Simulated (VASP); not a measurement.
# SrHfBi2 (alpha-NaFeO2 type (invented)) (R-3m) in VASP: a series of runs

Runs on SrHfBi2 (alpha-NaFeO2 type (invented)). Level: LDA. Tasks: single point, relaxation of cell and atoms.

All numbers are computed with VASP 6.6.1; they aren't measurements. Logs are shortened: lines on timing, memory, paths and dates and some standing lists are left out, and cuts for length are marked.

### Step 1. The cell of the first run

The structure is trigonal, space group R-3m (No. 166). The conventional cell has a = 4.274 Å, b = 4.274 Å, c = 22.557 Å, α = 90.00°, β = 90.00°, γ = 120.00°. Sr (site symmetry -3m) has 6 Bi at 3.26 Å and 6 Sr at 4.27 Å within 4.3 Å. Hf (site symmetry -3m) has 6 Bi at 2.95 Å within 3.9 Å. Within 3.9 Å of Bi (site symmetry 3m) lie 3 Hf at 2.95 Å and 3 Sr at 3.26 Å.

### Step 2. Single point, LDA

Contents of INCAR:

```
SYSTEM = SrHfBi2
ALGO     = Fast           ! electronic algorithm
EDIFF    = 1E-6           ! SCF threshold, eV
ENCUT    = 520            ! plane-wave cutoff, eV
ISIF     = 2              ! what is computed and relaxed
ISMEAR   = 0              ! smearing method
LASPH    = .True.         ! aspherical terms in the spheres
LCHARG   = .True.         ! write CHGCAR
LELF     = .True.         ! ELF
LREAL    = .False.        ! projectors in reciprocal space
LVHAR    = .True.       
LWAVE    = .False.        ! write WAVECAR
NBANDS   = 33             ! bands
NELM     = 80             ! most SCF steps
PREC     = Accurate       ! precision mode
SIGMA    = 0.1            ! smearing width, eV
```

Contents of KPOINTS:

```
k-points
0
Gamma
  6 6 6
  0 0 0
```

Contents of POSCAR:

```
SrHfBi2
1.0
    2.1368456922      1.2337086029      7.5191402538
   -2.1368456922      1.2337086029      7.5191402538
    0.0000000000     -2.4674167040      7.5191403361
Sr Hf Bi
1 1 2
Direct
    1.0000000000      0.0000000000      0.0000000000
    0.5000000000      0.5000000000      0.5000000000
    0.2385594836      0.2385594836      0.2385594836
    0.7614405164      0.7614405164      0.7614405164
```

Potentials or basis: VASP PAW LDA potentials, release 64 (Sr_sv, Hf_pv, Bi_d).

Command:

```
cat potpaw_LDA.64/Sr_sv/POTCAR potpaw_LDA.64/Hf_pv/POTCAR potpaw_LDA.64/Bi_d/POTCAR > POTCAR
mpirun -np 1 vasp_std > vasp.out
```

OUTCAR:

```text
SYSTEM = SrHfBi2
   EDIFF = 1E-6
   ENCUT = 520
   ISIF = 2
   ISMEAR = 0
   LASPH = .True.
   LREAL = .False.
   NELM = 80
   PREC = Accurate

 ion  position               nearest neighbor table
   1  0.000  0.000  0.000-   4 3.26   4 3.26   3 3.26   3 3.26   4 3.26   3 3.26   2 4.50   2 4.50
                             2 4.50   2 4.50   2 4.50   2 4.50
   2  0.500  0.500  0.500-   3 2.95   3 2.95   4 2.95   4 2.95   3 2.95   4 2.95   1 4.50   1 4.50
                             1 4.50   1 4.50   1 4.50   1 4.50
   3  0.239  0.239  0.239-   2 2.95   2 2.95   2 2.95   1 3.26   1 3.26   1 3.26
   4  0.761  0.761  0.761-   2 2.95   2 2.95   2 2.95   1 3.26   1 3.26   1 3.26

  LATTYP: Found a trigonal (rhomboedric) cell.
 ALAT       =     7.9136348529
 COS(alpha) =     0.8541775790

  Lattice vectors:

 A1 = (   2.1368456922,   1.2337086029,   7.5191402538)
 A2 = (  -2.1368456922,   1.2337086029,   7.5191402538)
 A3 = (   0.0000000000,  -2.4674167040,   7.5191403361)

Analysis of symmetry for initial positions (statically):
=====================================================================
 Subroutine PRICEL returns:
 Original cell was already a primitive cell.

 Routine SETGRP: Setting up the symmetry group for a
 trigonal (rhombohedral) supercell.

 Subroutine GETGRP returns: Found 12 space group operations
 (whereof 12 operations were pure point group operations)
 out of a pool of 12 trial point group operations.

The static configuration has the point symmetry D_3d.

Analysis of symmetry for dynamics (positions and initial velocities):
=====================================================================
 Subroutine PRICEL returns:
 Original cell was already a primitive cell.

 Routine SETGRP: Setting up the symmetry group for a
 trigonal (rhombohedral) supercell.

 Subroutine GETGRP returns: Found 12 space group operations
 (whereof 12 operations were pure point group operations)
 out of a pool of 12 trial point group operations.

The dynamic configuration has the point symmetry D_3d.

 Subroutine INISYM returns: Found 12 space group operations
 (whereof 12 operations are pure point group operations),
 and found     1 'primitive' translations

----------------------------------------------------------------------------------------

                                     Primitive cell

  volume of cell :     118.9338

[... 92 lines left out ...]
   EDIFF  = 0.1E-05   stopping-criterion for ELM
   LREAL  =      F    real-space projection
   EDIFFG = 0.1E-04   stopping-criterion for IOM
   NSW    =      0    number of steps for IOM
   IBRION =     -1    ionic relax: 0-MD 1-quasi-New 2-CG
   NFREE  =      0    steps in history (QN), initial steepest desc. (CG)
   ISIF   =      2    stress and relaxation
   ISYM   =      2    0-nonsym 1-usesym 2-fastsym
   POTIM  = 0.5000    time-step for ionic-motion
   TEBEG  =    0.0;   TEEND  =   0.0 temperature during run
   PSTRESS=    0.0 pullay stress
   NELECT =      50.0000    total number of electrons
   NUPDOWN=      -1.0000    fix difference up-down
   EMIN   =  10.00;   EMAX   =-10.00  energy-range for DOS
   EFERMI =   0.00;   METHOD = LEGACY
   ISMEAR =     0;   SIGMA  =   0.10  broadening in eV -4-tet -1-fermi 0-gaus
   EFERMI_NEDOS =   21; number of points for ismear=-14 and -15
   IALGO  =     68    algorithm
   IMIX   =      4    mixing-type and parameters
     AMIX     =   0.40;   BMIX     =  1.00
     AMIX_MAG =   1.60;   BMIX_MAG =  1.00
  volume/ion in A,a.u.               =      29.73       200.65
  Fermi-wavevector in a.u.,A,eV,Ry     =   1.226393  2.317547 20.463715  1.504041
  Thomas-Fermi vector in A             =   2.361396
   LORBIT       =      0    0 simple, 1 ext, 2 COOP (PROOUT), +10 PAW based schemes
   GGA     = CA    functional components
   LHFCALC =     F    Hartree Fock is set to
   AEXX    =    0.0000 exact exchange contribution
   IVDW    =     0    specifies the selected vdW correction
   LEPSILON=     F    determine dielectric tensor
   LRPA    =     F    only Hartree local field effects (RPA)
 non-spin polarized calculation
 RMM-DIIS sequential band-by-band and
 Gauss-broadening in eV      SIGMA  =   0.10
  energy-cutoff  :      520.00
  volume of cell :      118.93
 maximum number of plane-waves:      3222
   NGX = 29   NGY = 29   NGZ = 29

 number of electron      50.0000004 magnetization

 Free energy of the ion-electron system (eV)
  ---------------------------------------------------
  ext. energy  EPLUGINS =         0.00000000
  ---------------------------------------------------
  free energy    TOTEN  =       -23.96855863 eV

  energy without entropy =      -23.96362535  energy(sigma->0) =      -23.96609199

 E-fermi :   5.5164     XC(G=0): -10.2036

 val. band max:        5.4987207994   @ k =   0.1667   0.0000  -0.0000
 cond. band min:       5.5363800115   @ k =   0.5000   0.5000   0.1667
 fundamental gap:      0.0376592121
 Fermi energy:         5.5164193604

 k-point     1 :       0.0000    0.0000    0.0000
  band No.  band energies     occupation
      1     -29.6955      2.00000
      2     -25.9232      2.00000
      3     -25.9232      2.00000
      4     -25.8907      2.00000
      5     -16.5504      2.00000
      6     -16.5504      2.00000
[... 853 lines left out ...]
     32       9.6119      0.00000
     33      10.8338      0.00000

 [... further k-points ...]

------------------------ aborting loop because EDIFF is reached ----------------------------------------

  FORCE on cell =-STRESS in cart. coord.  units (eV):
  Direction    XX          YY          ZZ          XY          YZ          ZX
  --------------------------------------------------------------------------------------
  -------------------------------------------------------------------------------------
  Total        0.0070130      0.0070130      0.1961186      0.0000000      0.0000000      0.0000000
  in kB        0.0944740      0.0944740      2.6419472      0.0000000      0.0000001      0.0000000
  external PRESSURE =       0.9436317 kB  Pullay stress =       0.0000000 kB

 VOLUME and BASIS-vectors are now :
 -----------------------------------------------------------------------------
  energy-cutoff  :      520.00
  volume of cell :      118.93
      direct lattice vectors                 reciprocal lattice vectors
     2.136845692  1.233708603  7.519140254     0.233989755  0.135094049  0.044331306
    -2.136845692  1.233708603  7.519140254    -0.233989755  0.135094049  0.044331306
     0.000000000 -2.467416704  7.519140336     0.000000000 -0.270188095  0.044331315

 POSITION                                       TOTAL-FORCE (eV/Angst)
 -----------------------------------------------------------------------------------
      0.00000      0.00000      0.00000         0.000000      0.000000     -0.000000
      0.00000      0.00000     11.27871        -0.000000      0.000000     -0.000000
      0.00000      0.00000      5.38129         0.000000     -0.000000     -0.034531
      0.00000      0.00000     17.17613         0.000000      0.000000      0.034531
 -----------------------------------------------------------------------------------
    total drift:                                0.000000      0.000000     -0.000000

  FREE ENERGIE OF THE ION-ELECTRON SYSTEM (eV)
  ---------------------------------------------------
  free  energy   TOTEN  =       -23.9685586275 eV

  energy  without entropy=      -23.9636253465  energy(sigma->0) =      -23.96609199
```

Wall time 7.9 min (1 thread of Intel Xeon Platinum 8559C (Emerald Rapids), shared host); peak memory 0.43 GiB.

Results:

* Free energy: -23.9686 eV
* Pressure: 0.1 GPa
* Largest force: 0.035 eV/Å
* Band gap on the k mesh: zero (bands 25 and 26 overlap by 1.09 eV)

Forces in eV/Å, atoms in the order of the input:
```
Sr   0.000  0.000  0.000
Hf   0.000  0.000  0.000
Bi   0.000  0.000 -0.035
Bi   0.000  0.000  0.035
```

Stress tensor (GPa, compression positive):
```
0.01 0.00 0.00
0.00 0.01 0.00
0.00 0.00 0.26
```

Levels at points of the mesh, in eV from the Fermi level:
| k point | band 22 | band 23 | band 24 | band 25 | band 26 | band 27 | band 28 | band 29 |
| --- | --- | --- | --- | --- | --- | --- | --- | --- |
| (0.00, 0.00, 0.00) | -1.91 | 0.64 | 0.67 | 0.76 | 0.76 | 1.18 | 1.18 | 2.08 |
| (0.50, 0.00, 0.00) | -2.07 | -2.00 | -1.61 | -1.02 | 0.42 | 1.60 | 1.71 | 1.81 |
| (0.50, 0.50, 0.00) | -2.09 | -1.84 | -0.82 | -0.63 | -0.33 | 1.41 | 1.69 | 2.26 |
| (0.50, 0.50, 0.50) | -1.73 | -1.73 | 0.21 | 0.21 | 0.84 | 0.84 | 1.08 | 2.36 |

Caveat: spin-orbit coupling is left out, which moves the levels of the heavy elements.

### Step 3. Relaxation of cell and atoms, LDA

This run uses another cell than the first one, of 34.17 Å³/atom.

Contents of INCAR:

```
ALGO     = Fast           # electronic algorithm
EDIFF    = 1E-6           # SCF threshold, eV
EDIFFG   = -0.05          # ionic threshold
ENCUT    = 600            # plane-wave cutoff, eV
GGA      = CA             # functional
IBRION   = 2              # ionic algorithm
ISIF     = 3              # what is computed and relaxed
ISMEAR   = 0              # smearing method
LASPH    = T              # aspherical terms in the spheres
LCHARG   = F              # write CHGCAR
LREAL    = F              # projectors in reciprocal space
LWAVE    = F              # write WAVECAR
NELM     = 60             # most SCF steps
NSW      = 100            # ionic steps
PREC     = Accurate       # precision mode
SIGMA    = 0.1            # smearing width, eV
```

Contents of KPOINTS:

```
k-points
0
Gamma
  6 6 6
```

Contents of POSCAR:

```
SrHfBi2
1.0
    2.2945620000      1.3247660000      7.4940060000
   -2.2945620000      1.3247660000      7.4940060000
    0.0000000000     -2.6495310000      7.4940060000
Sr Hf Bi
1 1 2
Direct
    1.0000000000      0.0000000000      0.0000000000
    0.5000000000      0.5000000000      0.5000000000
    0.2500000000      0.2500000000      0.2500000000
    0.7500000000      0.7500000000      0.7500000000
```

Potentials or basis: VASP PAW LDA potentials, release 64 (Sr_sv, Hf_pv, Bi_d).

Command:

```
cat potpaw_LDA.64/Sr_sv/POTCAR potpaw_LDA.64/Hf_pv/POTCAR potpaw_LDA.64/Bi_d/POTCAR > POTCAR
mpirun -np 1 vasp_std > vasp.out
```

It took 64 min on 1 thread of Intel Xeon Platinum 8559C (Emerald Rapids), shared host; peak memory 0.52 GiB.

It converged, with:

```yaml
Free_energy: -23.9704 eV
Relaxed_volume: 29.88 Å³/atom
Relaxed_cell: a = 7.951 Å, b = 7.951 Å, c = 7.951 Å, α = 31.17°, β = 31.17°, γ = 31.17°
Space_group_after_relaxing_to_0.1_Å: R-3m (No. 166)
Energy_gained_by_relaxing: 262.9 meV/atom
Ionic_steps: 10
Pressure_after_relaxing: -0.1 GPa
Largest_force_after_relaxing: 0.025 eV/Å
Band_gap_on_the_k_mesh: zero (bands 25 and 26 overlap by 1.09 eV)
```

Forces in eV/Å, atoms in the order of the input:
```
Sr   0.000  0.000  0.000
Hf   0.000  0.000  0.000
Bi   0.000  0.000  0.025
Bi   0.000  0.000 -0.025
```

The path:
```
step  energy change (eV)  largest force (eV/Å)  pressure (GPa)  volume (Å³)
   1              0.0000                1.8827           -6.94       136.68
   2             -0.6789                1.2261            4.84       109.44
   3             -0.7261                1.4260            1.61       114.09
   4             -0.9196                0.7514            1.37       115.20
   5             -1.0112                0.0501            1.49       116.49
   6             -1.0122                0.1473            1.54       116.65
   7             -1.0284                0.0506           -1.52       122.63
   8             -1.0368                0.0183           -0.46       120.37
   9             -1.0486                0.0214           -0.24       119.89
  10             -1.0515                0.0252           -0.07       119.51
```

Final structure:
```cif
data_structure
_symmetry_space_group_name_H-M 'P 1'
_symmetry_Int_Tables_number 1
_cell_length_a 7.9513
_cell_length_b 7.9513
_cell_length_c 7.9513
_cell_angle_alpha 31.172
_cell_angle_beta 31.172
_cell_angle_gamma 31.172
_cell_volume 119.51
loop_
_atom_site_label
_atom_site_type_symbol
_atom_site_fract_x
_atom_site_fract_y
_atom_site_fract_z
_atom_site_occupancy
Sr1 Sr 0.00000 0.00000 0.00000 1
Hf1 Hf 0.50000 0.50000 0.50000 1
Bi1 Bi 0.23815 0.23815 0.23815 1
Bi2 Bi 0.76185 0.76185 0.76185 1
```

Levels at points of the mesh, in eV from the Fermi level:
| k point | band 21 | band 22 | band 23 | band 24 | band 25 | band 26 | band 27 | band 28 | band 29 | band 30 |
| --- | --- | --- | --- | --- | --- | --- | --- | --- | --- | --- |
| (0.00, 0.00, 0.00) | -1.90 | -1.90 | 0.62 | 0.62 | 0.76 | 0.76 | 1.19 | 1.19 | 2.04 | 2.44 |
| (0.50, 0.00, 0.00) | -3.34 | -2.07 | -2.00 | -1.61 | -1.01 | 0.41 | 1.60 | 1.70 | 1.78 | 3.53 |
| (0.50, 0.50, 0.00) | -3.06 | -2.10 | -1.83 | -0.84 | -0.63 | -0.32 | 1.40 | 1.69 | 2.22 | 3.15 |
| (0.50, 0.50, 0.50) | -2.16 | -1.73 | -1.73 | 0.24 | 0.24 | 0.84 | 0.84 | 1.08 | 2.35 | 3.41 |

Caveat: spin-orbit coupling is left out, which moves the levels of the heavy elements; the relaxation stopped at a loose force limit of 0.05 eV/Å, so its end isn't a converged minimum.

The gap in the log of VASP goes by the Fermi energy; the results here count the filled bands.